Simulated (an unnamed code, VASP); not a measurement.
# Cross-check of Ti35Co between VASP and the unnamed code, part 2 of 2

Wanted: the spread between two codes on one cell, functional and k mesh.  The structure shown is the end of the VASP relaxation below.

VASP 6.6.1 and the unnamed code.

So far: The starting structure; VASP: relaxation, PBEsol.

In doubt: too few empty bands were carried, so the values of those runs are not to be relied on.

### Step 3. The unnamed code: single point, PBEsol

Level of this step: the unnamed code beside VASP: Kohn-Sham DFT, plane waves, PBEsol (unnamed code).

The unnamed code runs on its default PAW (the set named soft_2) files.

The same cell, functional, mesh and smearing now go to the unnamed code, which takes its cutoff from its data sets.

input.yaml

```yaml
crystal:
  lattice:
    - [8.6637891, 0.0, 0.0]
    - [-4.33189455, 7.50306145, 0.0]
    - [0.0, 0.0, 9.15942453]
  atoms:
    - { symbol: Co, position: [0.99999803, 1.0e-07, 4.9e-07], spin: 0.6 }
    - { symbol: Ti, position: [6.45e-06, 7.63e-06, 0.49999897] }
    - { symbol: Ti, position: [0.99282287, 0.32554528, 1.64e-06] }
    - { symbol: Ti, position: [0.00259548, 0.33368928, 0.49999826] }
    - { symbol: Ti, position: [0.99281355, 0.66726768, 0.99999966] }
    - { symbol: Ti, position: [0.00258406, 0.66889655, 0.50000035] }
    - { symbol: Ti, position: [0.33273196, 0.00717614, 0.99999944] }
    - { symbol: Ti, position: [0.33109997, 0.99740458, 0.50000069] }
    - { symbol: Ti, position: [0.33272633, 0.32555265, 9.8e-07] }
    - { symbol: Ti, position: [0.33109328, 0.33369106, 0.4999989] }
    - { symbol: Ti, position: [0.33333909, 0.66667016, 1.6e-07] }
    - { symbol: Ti, position: [0.33333535, 0.66666875, 0.50000009] }
    - { symbol: Ti, position: [0.67444696, 0.0071797, 1.6e-06] }
    - { symbol: Ti, position: [0.6663034, 0.99740785, 0.49999847] }
    - { symbol: Ti, position: [0.66666924, 0.33333949, 1.78e-06] }
    - { symbol: Ti, position: [0.66667291, 0.3333428, 0.49999834] }
    - { symbol: Ti, position: [0.67445081, 0.66726352, 1.26e-06] }
    - { symbol: Ti, position: [0.66630935, 0.66889222, 0.49999885] }
    - { symbol: Ti, position: [0.10742538, 0.21485008, 0.24424141] }
    - { symbol: Ti, position: [0.10742859, 0.21485062, 0.75575792] }
    - { symbol: Ti, position: [0.1119719, 0.5559871, 0.24678543] }
    - { symbol: Ti, position: [0.11197323, 0.55598868, 0.75321502] }
    - { symbol: Ti, position: [0.10741927, 0.89257138, 0.24424113], spin: 0.6 }
    - { symbol: Ti, position: [0.10742017, 0.89257163, 0.7557586] }
    - { symbol: Ti, position: [0.44662591, 0.22331785, 0.25207522] }
    - { symbol: Ti, position: [0.44662503, 0.22331752, 0.74792425] }
    - { symbol: Ti, position: [0.44401245, 0.55598467, 0.24678712] }
    - { symbol: Ti, position: [0.44401282, 0.55598531, 0.75321304] }
    - { symbol: Ti, position: [0.44401364, 0.88802493, 0.24678688] }
    - { symbol: Ti, position: [0.44401167, 0.88802378, 0.75321345] }
    - { symbol: Ti, position: [0.77668839, 0.22331467, 0.25207418] }
    - { symbol: Ti, position: [0.77668719, 0.22331414, 0.74792674] }
    - { symbol: Ti, position: [0.77668856, 0.55337413, 0.25207401] }
    - { symbol: Ti, position: [0.77668818, 0.55337529, 0.74792602] }
    - { symbol: Ti, position: [0.78515474, 0.89257785, 0.24423667], spin: 0.6 }
    - { symbol: Ti, position: [0.78515373, 0.89257497, 0.75576298], spin: 0.6 }
hamiltonian:
  xc: pbesol
  pseudopotentials: { kind: paw }
magnetization:
  spin_polarized: true
kpoints:
  mp_grid: { grid: [5, 5, 4] }
scf:
  occupations: { method: methfessel_paxton, width: 0.2 }
  n_extra_bands: 16
output:
  forces: true
  eigenvalues: true
  write_density: true
  write_potential: true
  elf: true
  volumetric_format: npy
```

On the command line:

```console
$ dft run input.yaml --threads 8 --pin off --max-ram 18432MiB --backend cpu --events-out ev --progress --plain --runs-dir out
```

Numbers of over 12 decimals in the logs are rounded to 6 here.

What it wrote:

```text
Warning: the band count 235 (scf.n_extra_bands) hosts the net moment |M| = 2.4000 μB (N_el = 437) but caps the reachable moment at 2·n_bands − N_el = 33.0000 μB, below the 264 bands that the automatic rule leaves for it — a moment growing past the seed, or the majority channel's smearing tail, pins there with fewer empty majority states than that count leaves; raise or omit scf.n_extra_bands unless the cap is intended
scf.n_extra_bands = 16 over 219 filled bands (N_el = 437.0): the run solves 235 bands
Engine: dft, aarch64-unknown-linux-gnu
Pseudopotentials: kind: paw
Pseudopotential: Co, paw, valence charge 17, recommended cutoff 420 eV (normal), Co.paw
Pseudopotential: Ti, paw, valence charge 12, recommended cutoff 420 eV (normal), Ti.paw
Functional definition: PBEsol
  exchange = pbesol_x
  correlation = pbesol_c
Crystal: 36 atoms, lattice volume = 595.408 Å³
Basis set: ecut = 420 eV, 11653 PW (Γ), exchange–correlation on 120×120×128 points (8 copies of the dense FFT grid, shifted against one another)
Bands: 235, of which v1, the nominal top of the filled ones, is band 219 counted from 1 (218 counted from 0)
Symmetry: 1 space group operations
Space group: P1 (ITA 1), of the structure as read, at distance tolerance 8.4e-5 Å
Magnetic group: BNS 1.1 (UNI 1), of the structure as read, at distance tolerance 8.4e-5 Å
k-points: 51 of 100 (time reversal used)
Non-local potential: Co, projectors of the file, l = 0: 3, l = 1: 2, l = 2: 3, l = 3: 1
Non-local potential: Ti, projectors of the file, l = 0: 3, l = 1: 2, l = 2: 3, l = 3: 1
PAW form: soft (Blöchl's): semilocal exchange-correlation on the pseudo side does not see the compensation charge
PAW frozen core: Co, regenerated for the run's functional, and the local potential with it (the file was generated under x = pbe(κ = 0.804, μ = 0.219515), c = pbe(β = 0.066725))
PAW frozen core: Ti, regenerated for the run's functional, and the local potential with it (the file was generated under x = pbe(κ = 0.804, μ = 0.219515), c = pbe(β = 0.066725))
PAW one-centre angular grid: Co, 590 points (default); XC on 64 Gauss nodes
PAW one-centre angular grid: Ti, 590 points (default); XC on 64 Gauss nodes
Initial density: superposition of atomic densities (chi_scale 0.1, normalization cell)
Starting moments: Σ|m| = 2.4 μB on 4 of 36 sites
Initial wavefunctions: pseudopotential atomic-orbital guess
Functional: x = pbesol(κ = 0.804, μ = 0.123457), c = pbesol(β = 0.046)
SCF iter   1: F=—  HF=-91687.512801 eV  |F-HF|=—  |Δ(HF+E_count)|=         —  Δρ=3.59e-2 (↑3.41e-2 ↓3.59e-2)  dr2=2.65e1  dr2_m=1.19e0  M=1.889 μB ∫|m|=2.335 μB  β_m=0.30  ethr=3.10e-3  ⟨swp⟩=6.6  Hψ=92212  notcnv=0
Mixer restart at iter 1: flushing history
preconditioner: auto → Kerker (q_TF=auto, 2.591 Å⁻¹)  [metal: Δε(μ)=0.001 eV  Ē_g=2.304 eV  σ=0.200 eV  W_gap=0.00  n_scr=162 (ndim 8)  ℏωp=18.6 eV  f_vac=0.000  D(μ)=37.16/eV (n_scr^D=392)]
spin=Collinear: Kerker preconditioning applied to the charge; magnetization (m = ρ↑ − ρ↓) channel mixes plain (no charge-response kernel on spin).
SCF iter   2: F=—  HF=-91681.227839 eV  |F-HF|=—  |Δ(HF+E_count)|=    6.28e0  Δρ=2.48e-2 (↑2.48e-2 ↓2.17e-2)  dr2=9.64e0  dr2_m=9.73e-1  M=2.051 μB ∫|m|=2.484 μB  β_m=0.52  ethr=3.10e-3  ⟨swp⟩=2.1  Hψ=38496  notcnv=0
SCF iter   3: F=—  HF=-91679.618768 eV  |F-HF|=—  |Δ(HF+E_count)|=    1.61e0  Δρ=1.43e-2 (↑1.43e-2 ↓9.35e-3)  dr2=3.26e0  dr2_m=1.16e-1  M=1.376 μB ∫|m|=1.984 μB  β_m=0.45  ethr=2.21e-3  ⟨swp⟩=4.4  Hψ=54587  notcnv=0
SCF iter   4: F=—  HF=-91679.167646 eV  |F-HF|=—  |Δ(HF+E_count)|=   4.51e-1  Δρ=6.67e-3 (↑4.28e-3 ↓6.67e-3)  dr2=8.14e-1  dr2_m=3.07e-2  M=1.654 μB ∫|m|=2.081 μB  β_m=0.59  ethr=7.46e-4  ⟨swp⟩=2.2  Hψ=52804  notcnv=0
SCF iter   5: F=—  HF=-91679.416162 eV  |F-HF|=—  |Δ(HF+E_count)|=   2.49e-1  Δρ=5.32e-3 (↑2.95e-3 ↓5.32e-3)  dr2=4.08e-1  dr2_m=5.55e-2  M=1.371 μB ∫|m|=1.809 μB  β_m=0.80  ethr=1.86e-4  ⟨swp⟩=2.0  Hψ=32540  notcnv=0
SCF iter   6: F=—  HF=-91679.447898 eV  |F-HF|=—  |Δ(HF+E_count)|=   3.17e-2  Δρ=7.97e-3 (↑7.97e-3 ↓4.18e-3)  dr2=9.38e-1  dr2_m=4.66e-2  M=0.994 μB ∫|m|=1.531 μB  β_m=0.71  ethr=9.33e-5  ⟨swp⟩=2.7  Hψ=50688  notcnv=0
SCF iter   7: F=—  HF=-91679.456260 eV  |F-HF|=—  |Δ(HF+E_count)|=   8.36e-3  Δρ=2.49e-3 (↑1.83e-3 ↓2.49e-3)  dr2=1.52e-1  dr2_m=1.40e-2  M=0.992 μB ∫|m|=1.408 μB  β_m=0.62  ethr=9.33e-5  ⟨swp⟩=2.2  Hψ=49680  notcnv=0
SCF iter   8: F=—  HF=-91679.440274 eV  |F-HF|=—  |Δ(HF+E_count)|=   1.60e-2  Δρ=2.62e-3 (↑2.62e-3 ↓7.10e-4)  dr2=3.90e-2  dr2_m=1.16e-2  M=0.900 μB ∫|m|=1.316 μB  β_m=0.70  ethr=3.47e-5  ⟨swp⟩=2.0  Hψ=31886  notcnv=0
SCF iter   9: F=—  HF=-91679.450357 eV  |F-HF|=—  |Δ(HF+E_count)|=   1.01e-2  Δρ=1.21e-3 (↑1.21e-3 ↓5.61e-4)  dr2=1.96e-2  dr2_m=3.20e-3  M=0.854 μB ∫|m|=1.195 μB  β_m=0.75  ethr=8.93e-6  ⟨swp⟩=2.4  Hψ=39512  notcnv=0
[...]
iteration 17: the input's own smearing fills from here on; a Gaussian of 0.2 eV has filled iterations ahead of it
[...]
SCF iter  35: F=-91679.017748 eV  HF=-91679.017764 eV  |F-HF|=1.59e-5  |Δ(HF+E_count)|=   1.51e-5  S|Δr|=    0.00e0  Δρ=4.55e-5 (↑2.51e-5 ↓4.55e-5)  dr2=1.97e-5  dr2_m=4.43e-6  M=0.743 μB ∫|m|=0.970 μB  β_m=0.76  ethr=4.54e-10  ⟨swp⟩=9.1  Hψ=87888  notcnv=0
[...]
SCF iter  40: F=-91679.017771 eV  HF=-91679.017775 eV  |F-HF|=3.68e-6  |Δ(HF+E_count)|=   4.86e-7  S|Δr|=    0.00e0  Δρ=1.15e-5 (↑8.15e-6 ↓1.15e-5)  dr2=3.89e-6  dr2_m=9.11e-8  M=0.700 μB ∫|m|=0.916 μB  β_m=0.43  ethr=4.54e-10  ⟨swp⟩=3.6  Hψ=56051  notcnv=0
SCF iter  41: F=-91679.017773 eV  HF=-91679.017775 eV  |F-HF|=1.02e-6  |Δ(HF+E_count)|=   4.74e-8  S|Δr|=    0.00e0  Δρ=8.12e-6 (↑4.00e-6 ↓8.12e-6)  dr2=1.10e-6  dr2_m=3.82e-8  M=0.701 μB ∫|m|=0.917 μB  β_m=0.42  ethr=4.54e-10  ⟨swp⟩=2.0  Hψ=30285  notcnv=0
SCF iter  42: F=-91679.017774 eV  HF=-91679.017774 eV  |F-HF|=8.77e-8  |Δ(HF+E_count)|=   5.87e-8  S|Δr|=    0.00e0  Δρ=2.30e-6 (↑2.02e-6 ↓2.30e-6)  dr2=1.04e-7  dr2_m=6.48e-9  M=0.702 μB ∫|m|=0.919 μB  β_m=0.71  ethr=2.29e-11  ⟨swp⟩=9.9  Hψ=190478  notcnv=0
SCF iter  43: F=-91679.017774 eV  HF=-91679.017774 eV  |F-HF|=3.27e-8  |Δ(HF+E_count)|=   5.12e-9  S|Δr|=    0.00e0  Δρ=1.03e-6 (↑1.03e-6 ↓8.97e-7)  dr2=3.44e-8  dr2_m=1.68e-9  M=0.702 μB ∫|m|=0.918 μB  β_m=0.68  ethr=2.29e-11  ⟨swp⟩=8.5  Hψ=141800  notcnv=0
SCF iter  44: F=-91679.017774 eV  HF=-91679.017774 eV  |F-HF|=7.71e-8  |Δ(HF+E_count)|=   2.72e-9  S|Δr|=    0.00e0  Δρ=2.00e-6 (↑1.57e-6 ↓2.00e-6)  dr2=8.20e-8  dr2_m=1.05e-9  M=0.702 μB ∫|m|=0.919 μB  ethr=7.86e-12  ⟨swp⟩=8.1  Hψ=137131  notcnv=0
SCF 1 converged in 44 iterations: F = -91679.017774 eV  dr2 = 8.20e-8
  greatest PAW one-centre occupation: 1.000 electrons in one spin orbital (limit 2), on the Co atom at site 0 (counted from 0), in its partial waves of l = 1
WARN: the bands leave out some 2.377e-3 electrons a cell, over the threshold 1e-3 (by scf.eigensolver.empty_state_threshold): the first level above them, at 14.3887 eV, would hold -2.751e-3 of 1 at k-index 7 (spin ↑), k = (0.0000, 0.4000, 0.0000) — raise scf.n_extra_bands (try 264 bands in all)
this state was not tested for a lower state beside it, because cold or Methfessel-Paxton smearing, or corrected tetrahedra, fill the levels in a way that the test cannot read (fill_not_monotonic; see scf.lower_state_search)
SCF converged after 44 iterations
Magnetization: 0.7019 μB (218.8509 up, 218.1491 down)
Absolute magnetization: 0.9290 μB (∫|ρ↑−ρ↓|, with the PAW one-centre terms)
Spin contamination: 0.0888 ħ² per cell (⟨S²⟩ above its minimum at these occupations)
Per-site moments (μB) at R_I (Å): [(0.447920, 1.137404), (-0.010193, 1.172995), (0.013873, 1.137798), (0.00567122, 1.168928), (0.013868, 1.137761), (0.0056673, 1.168912), (0.013869, 1.137828), (0.00567174, 1.168937), (0.013874, 1.137828), (0.00567192, 1.168925), (-0.012935, 1.157051), (-0.00712241, 1.176709), (0.013871, 1.137798), (0.00566843, 1.168928), (-0.00128284, 1.170825), (-0.0028183, 1.158107), (0.013869, 1.1 [...]
Free energy (F): -91679.017774 eV
Harris-Foulkes:  -91679.017774 eV  (|F-HF|=7.71e-8)
Internal energy: -91679.065411 eV  (E = F + TS)
E sigma→0 (E₀):  -91679.029683 eV
Entropy (-TS):   0.047636 eV (1.323 meV/atom)
Fermi energy:    13.929615 eV
--- Per-component energies (eV) ---
  E_band       = -5525.488902
  E_kinetic    = 10013.518633
  E_local      = -31413.290812  (includes V_loc(G=0)·N_el)
  E_nonlocal   = 784.803203
  E_hartree    = 13009.518273
  E_xc         = -3550.789661
  E_vxc        = -4468.535891  (∫ρ·V_xc dr)
  E_paw        = -37273.108270  (= ΣΔE_a)
  E_vpaw       = -6461.006038  (= ΣTr[D̂ρ^β])
  E_aug_tail   = 0.003844  (compensation charges beyond the density's cutoff)
  E_ewald      = -43254.787491
  E_core_change = 5.066870  (= ΣΔE_core)
  E_smearing   = 0.047636  (= −TS)
  E_closure    = 0.000000  (closes the sum)
  Σ components = -91679.017774   (vs F -91679.017774, Δ=0.00e0)
--- Forces (eV/Å), atoms counted from 1 ---
  atom   1  Co    -0.00000020     0.00000195    -0.00000508
  atom   2  Ti    -0.00013659    -0.00026947     0.00004911
  atom   3  Ti     0.00812191     0.01525431    -0.00016541
  atom   4  Ti    -0.00828195     0.01189568     0.00014849
  atom   5  Ti     0.01777139    -0.00015922     0.00003945
  atom   6  Ti     0.00654495    -0.01270148    -0.00003334
  atom   7  Ti     0.00870383    -0.01462189     0.00007215
  atom   8  Ti     0.01416192     0.00120342    -0.00007431
  atom   9  Ti    -0.00809114     0.01493834    -0.00006062
  atom  10  Ti     0.00830502     0.01180781     0.00003660
  atom  11  Ti    -0.00014612    -0.00011530     0.00003746
  atom  12  Ti    -0.00009255    -0.00004391    -0.00002896
  atom  13  Ti    -0.00890785    -0.01488485    -0.00014023
  atom  14  Ti    -0.01399668     0.00103178     0.00012598
  atom  15  Ti     0.00004386    -0.00046464    -0.00012745
  atom  16  Ti    -0.00006250    -0.00046671     0.00013857
  atom  17  Ti    -0.01775549    -0.00007603    -0.00005387
  atom  18  Ti    -0.00646241    -0.01242151     0.00003283
  atom  19  Ti     0.00001495     0.00933312    -0.01650772
  atom  20  Ti    -0.00015840     0.00933203     0.01653484
  atom  21  Ti    -0.00424153    -0.00250960     0.02616120
  atom  22  Ti    -0.00427825    -0.00267482    -0.02616673
  atom  23  Ti     0.00828010    -0.00447747    -0.01658716
  atom  24  Ti     0.00821300    -0.00447834     0.01657386
[...]
atom  29  Ti    -0.00007557     0.00515475     0.02612368
  atom  30  Ti     0.00006566     0.00523246    -0.02612659
  atom  31  Ti     0.01072297    -0.00630051     0.00185128
  atom  32  Ti     0.01080398    -0.00628049    -0.00187146
  atom  33  Ti    -0.00004305     0.01248280     0.00174646
  atom  34  Ti    -0.00004785     0.01234960    -0.00174766
  atom  35  Ti    -0.00815133    -0.00472120    -0.01637281
  atom  36  Ti    -0.00818914    -0.00458787     0.01638572
  max |Σ_I F_I| component: 4.30e-6 eV/Å
--- Band table (eV; the first three rows and the last of 102) ---
  k-point 0 ↑: bands = [... 215 lower, 13.7392, 13.7394, 13.7481, 13.8686, 14.0111, 14.0338, 14.0338, 14.0470, ... 12 higher]
  k-point 1 ↑: bands = [... 215 lower, 13.7719, 13.7890, 13.8259, 13.8339, 13.9761, 14.0342, 14.0413, 14.0414, ... 12 higher]
  k-point 2 ↑: bands = [... 215 lower, 13.7912, 13.8249, 13.8785, 13.9069, 14.0177, 14.0219, 14.0735, 14.0736, ... 12 higher]
  k-point 50 ↓: bands = [... 215 lower, 13.7981, 13.8494, 13.9025, 13.9532, 13.9762, 14.0256, 14.0708, 14.1046, ... 12 higher]
```

Wall time 73 min (8 threads of Arm Neoverse N1, shared host); peak memory 13 GiB; 9.6 h of CPU time.

In the SCF lines HF is the Harris–Foulkes energy and dr2 the Hartree energy of the density residual, in eV; the loop may stop once dr2 is under the threshold and the program's other checks hold. Hψ counts applications of the Hamiltonian.

### Step 4. Comparison

Known differences besides the PAW data sets themselves: the data sets hold 437 valence electrons in the unnamed code (default PAW (the set named soft_2) files) and 149 in VASP; the cutoff is 420 eV in the unnamed code and 300 eV in VASP (PREC = Normal, projectors in real space); the unnamed code makes its cores anew for this functional, VASP keeps those of its PBE data sets; site moments are counted in spheres of each program's own size. Total energies have different zeros and are not compared.

The two programs side by side:

```
          quantity  unnamed  VASP  difference
 total moment (μB)    0.70  0.22       +0.48
moment on Co1 (μB)    0.45  0.14       +0.31
```

At this near-relaxed geometry the largest component of a force difference is 25 meV/Å. By their total or site moments the two runs ended in different magnetic states; the other differences may follow from that, so they don't measure the programs' precision.

### Step 5. Outcome

- difference in total moment (single point, PBEsol): 0.48 μB

The difference in total moment is 0.48 μB (single point, PBEsol). The runs ended with unlike moments, so this pair says little about numerical agreement. No further run was made for the single point, PBEsol pair; the unlike valence counts (437 against 149 electrons) are a candidate cause, untested here. How closely two codes agree says nothing of how well the functional describes the real material.

[Lines on the potential files, build, host, timing and source positions are cut from VASP's logs without a mark.]

[Logs are printed without paths, hosts, clocks, repeated set-up lines and the standing remarks that a program may print on its own settings, such as how far it seeks lower states.]

[Hosts, paths, dates, database ids (printed as entryN), source tags and the programs' standing remarks are cut or masked in the printed files.]
